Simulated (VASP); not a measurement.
# TiCdO6 (R-3) in VASP: single point with LDA

Aim: the single point of TiCdO6 with LDA.

Everything below comes from runs of VASP 6.6.1. Logs are shortened: lines on timing, memory, paths and dates and some standing lists are left out, and cuts for length are marked.

## (1) The crystal as given

It takes space group R-3 (No. 148, trigonal). Conventional cell: a = 5.425 Å, b = 5.425 Å, c = 9.816 Å, α = 90.00°, β = 90.00°, γ = 120.00°. O (site symmetry 1) has 1 O at 1.41 Å as nearest neighbours. Around Cd (site symmetry -3) lie 6 O at 2.38 Å. Ti (site symmetry -3) is surrounded by 6 O at 1.91 Å.

The cell was built by a generator and needn't be a form met in nature.

## (2) Single point, LDA

INCAR

```
PREC = Accurate
ENCUT = 520
EDIFF = 1E-7
ISMEAR = -1
SIGMA = 0.0183
LREAL = False
LASPH = True
NELM = 100
ALGO = Fast
ISIF = 2
LWAVE = False
LCHARG = False
GGA = CA
NBANDS = 40
```

KPOINTS

```
Automatic mesh
0
Gamma
  4 4 4
```

POSCAR

```
TiCdO6
1.0
    5.4254653657     -0.0000003088     -0.0000002020
   -2.7127324154      4.6985909885     -0.0000000740
   -2.7127324719      1.5661972210      3.2721090861
O Cd Ti
6 1 1
Direct
    0.4829698836      0.9355780740      0.1779866500
    0.0644219260      0.3694051596      0.1779866500
    0.6305948404      0.5170301164      0.1779866500
    0.5170301164      0.0644219260      0.8220133500
    0.9355780740      0.6305948404      0.8220133500
    0.3694051596      0.4829698836      0.8220133500
    0.0000000000      0.0000000000      0.0000000000
    0.5000000000      0.5000000000      0.5000000000
```

Potentials or basis: VASP PAW LDA potentials, release 64 (O, Cd, Ti_sv).

Run with:

```
$ cat potpaw_LDA.64/O/POTCAR potpaw_LDA.64/Cd/POTCAR potpaw_LDA.64/Ti_sv/POTCAR > POTCAR
$ mpirun -np 1 vasp_std > vasp.out
```

OUTCAR:

```text
PREC = Accurate
   ENCUT = 520
   EDIFF = 1E-7
   ISMEAR = -1
   LREAL = False
   LASPH = True
   NELM = 100
   ISIF = 2
   GGA = CA

 ion  position               nearest neighbor table
   1  0.483  0.936  0.178-   4 1.41   8 1.91   7 2.38
   2  0.064  0.369  0.178-   5 1.41   8 1.91   7 2.38
   3  0.631  0.517  0.178-   6 1.41   8 1.91   7 2.38
   4  0.517  0.064  0.822-   1 1.41   8 1.91   7 2.38
   5  0.936  0.631  0.822-   2 1.41   8 1.91   7 2.38
   6  0.369  0.483  0.822-   3 1.41   8 1.91   7 2.38
   7  0.000  0.000  0.000-   1 2.38   4 2.38   3 2.38   6 2.38   5 2.38   2 2.38
   8  0.500  0.500  0.500-   1 1.91   4 1.91   3 1.91   6 1.91   5 1.91   2 1.91

  LATTYP: Found a trigonal (rhomboedric) cell.
 ALAT       =     4.5297449233
 COS(alpha) =     0.2827071507

  Lattice vectors:

 A1 = (  -0.0000000565,  -3.1323937675,   3.2721091601)
 A2 = (   2.7127328938,   1.5661969122,   3.2721088841)
 A3 = (  -2.7127324719,   1.5661972210,   3.2721090861)

Analysis of symmetry for initial positions (statically):
=====================================================================
 Subroutine PRICEL returns:
 Original cell was already a primitive cell.

 Routine SETGRP: Setting up the symmetry group for a
 trigonal (rhombohedral) supercell.

 Subroutine GETGRP returns: Found  6 space group operations
 (whereof  6 operations were pure point group operations)
 out of a pool of 12 trial point group operations.

The static configuration has the point symmetry S_6 .

Analysis of symmetry for dynamics (positions and initial velocities):
=====================================================================
 Subroutine PRICEL returns:
 Original cell was already a primitive cell.

 Routine SETGRP: Setting up the symmetry group for a
 trigonal (rhombohedral) supercell.

 Subroutine GETGRP returns: Found  6 space group operations
 (whereof  6 operations were pure point group operations)
 out of a pool of 12 trial point group operations.

The dynamic configuration has the point symmetry S_6 .

 Subroutine INISYM returns: Found  6 space group operations
 (whereof  6 operations are pure point group operations),
 and found     1 'primitive' translations

----------------------------------------------------------------------------------------

                                     Primitive cell

  volume of cell :      83.4127

  direct lattice vectors                    reciprocal lattice vectors
     5.425465366 -0.000000309 -0.000000202     0.184315996  0.106414878  0.101871085
    -2.712732415  4.698590989 -0.000000074     0.000000008  0.212829765 -0.101871104
    -2.712732472  1.566197221  3.272109086     0.000000011  0.000000011  0.305613287

  length of vectors
     5.425465366  5.425465366  4.529744923     0.235953874  0.235953874  0.305613287

  position of ions in fractional coordinates (direct lattice)
     0.482969884  0.935578074  0.177986650
     0.064421926  0.369405160  0.177986650
     0.630594840  0.517030116  0.177986650
     0.517030116  0.064421926  0.822013350
     0.935578074  0.630594840  0.822013350
     0.369405160  0.482969884  0.822013350
     0.000000000  0.000000000  0.000000000
     0.500000000  0.500000000  0.500000000

  ion indices of the primitive-cell ions
   primitive index   ion index
                 1           1
                 2           2
                 3           3
                 4           4
                 5           5
                 6           6
                 7           7
                 8           8

----------------------------------------------------------------------------------------

 KPOINTS: Automatic mesh

Automatic generation of k-mesh.
 Grid dimensions read from file:
 generate k-points for:    4    4    4

 Generating k-lattice:

  Cartesian coordinates                     Fractional coordinates (reciprocal lattice)
     0.046078999  0.026603719  0.025467771     0.250000000 -0.000000000  0.000000000
     0.000000002  0.053207441 -0.025467776    -0.000000000  0.250000000  0.000000000
     0.000000003  0.000000003  0.076403322     0.000000000  0.000000000  0.250000000

  Length of vectors
     0.058988468  0.058988468  0.076403322

  Shift w.r.t. Gamma in fractional coordinates (k-lattice)
     0.000000000  0.000000000  0.000000000

 Subroutine IBZKPT returns following result:
 ===========================================

 Found     14 irreducible k-points:

 Following reciprocal coordinates:
            Coordinates               Weight
  0.000000  0.000000  0.000000      1.000000
  0.250000  0.000000 -0.000000      6.000000
  0.500000  0.000000 -0.000000      3.000000
  0.250000  0.250000 -0.000000      6.000000
  0.500000  0.250000 -0.000000      6.000000
  0.500000  0.250000  0.500000      6.000000
 -0.250000  0.250000  0.000000      6.000000
  0.500000  0.500000 -0.000000      3.000000
  0.000000 -0.000000  0.250000      2.000000
  0.250000 -0.000000  0.250000      6.000000
  0.500000  0.000000  0.250000      6.000000
  0.250000  0.500000  0.250000      6.000000
  0.250000 -0.250000  0.250000      6.000000
  0.000000 -0.000000  0.500000      1.000000
   k-points           NKPTS =     14   k-points in BZ     NKDIM =     14   number of bands    NBANDS=     40
   number of dos      NEDOS =    301   number of ions     NIONS =      8
   total plane-waves  NPLWV =  57600
   dimension x,y,z NGX =    40 NGY =   40 NGZ =   36
   dimension x,y,z NGXF=    80 NGYF=   80 NGZF=   72
   ions per type =               6   1   1
   NGX,Y,Z   is equivalent  to a cutoff of  12.26, 12.26, 13.21 a.u.
   NGXF,Y,Z  is equivalent  to a cutoff of  24.51, 24.51, 26.42 a.u.
 SYSTEM =  unknown system
   PREC   = accura    normal or accurate (medium, high low for compatibility)
   ISTART =      0    job   : 0-new  1-cont  2-samecut
   ICHARG =      2    charge: 1-file 2-atom 10-const
   ISPIN  =      1    spin polarized calculation?
   LNONCOLLINEAR =      F non collinear calculations
   LSORBIT =      F    spin-orbit coupling
   LASPH  =      T    aspherical Exc in radial PAW
   ENCUT  =  520.0 eV  38.22 Ry    6.18 a.u.  10.09 10.09  8.42*2*pi/ulx,y,z
   NELM   =    100;   NELMIN=  2; NELMDL= -5     # of ELM steps
   EDIFF  = 0.1E-06   stopping-criterion for ELM
   LREAL  =      F    real-space projection
   EDIFFG = 0.1E-05   stopping-criterion for IOM
   NSW    =      0    number of steps for IOM
   IBRION =     -1    ionic relax: 0-MD 1-quasi-New 2-CG
   NFREE  =      0    steps in history (QN), initial steepest desc. (CG)
   ISIF   =      2    stress and relaxation
   ISYM   =      2    0-nonsym 1-usesym 2-fastsym
   POTIM  = 0.5000    time-step for ionic-motion
   TEBEG  =    0.0;   TEEND  =   0.0 temperature during run
   PSTRESS=    0.0 pullay stress
   NELECT =      60.0000    total number of electrons
   NUPDOWN=      -1.0000    fix difference up-down
   EMIN   =  10.00;   EMAX   =-10.00  energy-range for DOS
   EFERMI =   0.00;   METHOD = LEGACY
   ISMEAR =    -1;   SIGMA  =   0.02  broadening in eV -4-tet -1-fermi 0-gaus
   EFERMI_NEDOS =   21; number of points for ismear=-14 and -15
   IALGO  =     68    algorithm
   IMIX   =      4    mixing-type and parameters
     AMIX     =   0.40;   BMIX     =  1.00
     AMIX_MAG =   1.60;   BMIX_MAG =  1.00
  volume/ion in A,a.u.               =      10.43        70.36
  Fermi-wavevector in a.u.,A,eV,Ry     =   1.466835  2.771915 29.274342  2.151603
  Thomas-Fermi vector in A             =   2.582525
   LORBIT       =      0    0 simple, 1 ext, 2 COOP (PROOUT), +10 PAW based schemes
   GGA     = CA    functional components
   LHFCALC =     F    Hartree Fock is set to
   AEXX    =    0.0000 exact exchange contribution
   IVDW    =     0    specifies the selected vdW correction
   LEPSILON=     F    determine dielectric tensor
   LRPA    =     F    only Hartree local field effects (RPA)
 non-spin polarized calculation
 RMM-DIIS sequential band-by-band and
  energy-cutoff  :      520.00
  volume of cell :       83.41
 maximum number of plane-waves:      2257
   NGX = 21   NGY = 21   NGZ = 17

 number of electron      60.0000005 magnetization

 Free energy of the ion-electron system (eV)
  ---------------------------------------------------
  ext. energy  EPLUGINS =         0.00000000
  ---------------------------------------------------
  free energy    TOTEN  =       -52.37398399 eV

  energy without entropy =      -52.37398399  energy(sigma->0) =      -52.37398399

 E-fermi :   3.7781     XC(G=0): -11.8236

 val. band max:        3.3283182597   @ k =   0.0000  -0.0000   0.5000
 cond. band min:       5.0862481122   @ k =   0.0000  -0.0000   0.5000
 fundamental gap:      1.7579298525
 Fermi energy:         3.7780539102

 k-point     1 :       0.0000    0.0000    0.0000
  band No.  band energies     occupation
      1     -52.5503      2.00000
      2     -29.3456      2.00000
      3     -29.3456      2.00000
      4     -29.3037      2.00000
      5     -19.3248      2.00000
      6     -18.4851      2.00000
[... 32 lines left out ...]
     39      10.1695      0.00000
     40      10.2853      0.00000

 k-point     2 :       0.2500    0.0000   -0.0000
  band No.  band energies     occupation
      1     -52.5501      2.00000
      2     -29.3590      2.00000
      3     -29.3454      2.00000
      4     -29.3106      2.00000
      5     -19.1788      2.00000
      6     -18.4779      2.00000
[... 32 lines left out ...]
     39      10.1872      0.00000
     40      10.5485      0.00000

 k-point     3 :       0.5000    0.0000   -0.0000
  band No.  band energies     occupation
      1     -52.5500      2.00000
      2     -29.3755      2.00000
      3     -29.3451      2.00000
      4     -29.3141      2.00000
      5     -19.0248      2.00000
      6     -18.4683      2.00000
[... 423 lines left out ...]
  band No.  band energies     occupation
      1     -52.5495      2.00000
      2     -29.3764      2.00000
      3     -29.3708      2.00000
      4     -29.3447      2.00000
      5     -18.7576      2.00000
      6     -18.4198      2.00000
[... 32 lines left out ...]
     39       9.9875      0.00000
     40      11.4707      0.00000

 k-point    14 :       0.0000   -0.0000    0.5000
  band No.  band energies     occupation
      1     -52.5493      2.00000
      2     -29.3759      2.00000
      3     -29.3759      2.00000
      4     -29.3590      2.00000
      5     -18.7547      2.00000
      6     -18.2436      2.00000
[... 32 lines left out ...]
     39       9.8144      0.00000
     40      11.8648      0.00000

------------------------ aborting loop because EDIFF is reached ----------------------------------------

  FORCE on cell =-STRESS in cart. coord.  units (eV):
  Direction    XX          YY          ZZ          XY          YZ          ZX
  --------------------------------------------------------------------------------------
  -------------------------------------------------------------------------------------
  Total        3.3055723      3.3055723      3.9023409      0.0000000      0.0000000      0.0000000
  in kB       63.4928541     63.4928541     74.9554808      0.0000002      0.0000004      0.0000004
  external PRESSURE =      67.3137297 kB  Pullay stress =       0.0000000 kB

 VOLUME and BASIS-vectors are now :
 -----------------------------------------------------------------------------
  energy-cutoff  :      520.00
  volume of cell :       83.41
      direct lattice vectors                 reciprocal lattice vectors
     5.425465366 -0.000000309 -0.000000202     0.184315996  0.106414878  0.101871085
    -2.712732415  4.698590989 -0.000000074     0.000000008  0.212829765 -0.101871104
    -2.712732472  1.566197221  3.272109086     0.000000011  0.000000011  0.305613287

 POSITION                                       TOTAL-FORCE (eV/Angst)
 -----------------------------------------------------------------------------------
     -0.40047      4.67466      0.58239        -0.185638      0.016281      0.277619
     -1.13541      2.01445      0.58239         0.078719     -0.168908      0.277619
      1.53588      2.70808      0.58239         0.106919      0.152627      0.277619
      0.40047      1.59013      2.68972         0.185638     -0.016281     -0.277619
      1.13541      4.25034      2.68972        -0.078719      0.168908     -0.277619
     -1.53588      3.55671      2.68972        -0.106919     -0.152627     -0.277619
      0.00000      0.00000      0.00000         0.000000     -0.000000     -0.000000
      0.00000      3.13239      1.63605         0.000000     -0.000000     -0.000000
 -----------------------------------------------------------------------------------
    total drift:                                0.000000     -0.000000     -0.000000

  FREE ENERGIE OF THE ION-ELECTRON SYSTEM (eV)
  ---------------------------------------------------
  free  energy   TOTEN  =       -52.3739839926 eV

  energy  without entropy=      -52.3739839926  energy(sigma->0) =      -52.37398399
```

Run time: 81 s. Hardware: 1 thread of Intel Xeon Platinum 8488C (Sapphire Rapids), shared host; peak memory 0.21 GiB.

Results:

* Free energy: -52.3740 eV
* Pressure: 6.7 GPa
* Largest force: 0.334 eV/Å
* Band gap on the k mesh: 1.76 eV, direct

Forces on the atoms (eV/Å):
```
O   -0.186  0.016  0.278
O    0.079 -0.169  0.278
O    0.107  0.153  0.278
O    0.186 -0.016 -0.278
O   -0.079  0.169 -0.278
O   -0.107 -0.153 -0.278
Cd   0.000  0.000  0.000
Ti   0.000  0.000  0.000
```

Stress tensor (GPa, compression positive):
```
6.35 0.00 0.00
0.00 6.35 0.00
0.00 0.00 7.50
```

Caveat: the k mesh is coarse (spacing up to 0.48 Å⁻¹), so the values aren't converged.
